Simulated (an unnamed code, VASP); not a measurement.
# B2O in VASP and in the unnamed code

```
B O
1.0
     0.00000    2.37905    2.37905
     2.37905    0.00000    2.37905
     2.37905    2.37905    0.00000
B O
2 1
Direct
  0.25000 0.25000 0.25000
  0.75000 0.75000 0.75000
  0.00000 0.00000 0.00000
```

The cell comes from a database or a generator and needn't be the stable form of this composition.

Alike in both runs: functional LDA; k mesh 16 × 16 × 16; occupations gaussian, width 0.1 eV; no spin polarisation.

The unnamed code relaxed the structure, and its values are those at the end. VASP's run is a single point on that final structure, the one shown.

```csv
,VASP,unnamed code
version,VASP 6.6.1,unnamed code
potentials or method,"VASP PAW LDA potentials, release 64 (B, O)","scalar-relativistic, plane waves, PAW"
plane-wave cutoff (eV),520,420
valence electrons in the cell,12,12
```

|  | VASP | unnamed code | unnamed code less VASP |
| --- | --- | --- | --- |
| gap on the k mesh at the Fermi level (eV) | none | none | - |
| pressure (GPa) | 0.0 | 0.0 | +0.02 |

A gap of «none» marks a metal or a gap that the smearing closes.
